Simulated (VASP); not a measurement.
Here is the system:

```
CELL_PARAMETERS angstrom
      0.00000     3.46177     3.46177
      3.46177     0.00000     3.46177
      3.46177     3.46177     0.00000
ATOMIC_POSITIONS crystal
  Rb 0.00000 0.00000 0.00000
  Br 0.50000 0.50000 0.50000
```

All values below come from r2SCAN meta-GGA, VASP's PBE PAW potentials (set 64) (plane waves; VASP). Settings: 400 eV cut-off, 8×8×8 Γ-centred mesh, tetrahedra with Blöchl corrections, potentials Rb_sv Br.

The job: RbBr (rock salt), 2 atoms, r2SCAN, static run, 400 eV, 8×8×8 Γ-centred mesh, followed by bands along six high-symmetry lines with 10 k-points each. Roughly how much core time does it take on a busy server core?

About 5 core-minutes (one run on a shared machine, a rough figure). The time includes the band lines. The self-consistent part had 29 irreducible k-points, 12 bands, up to 1540 plane waves and 23 electronic steps.

The compound is RbBr in the rock salt structure. It was relaxed first.
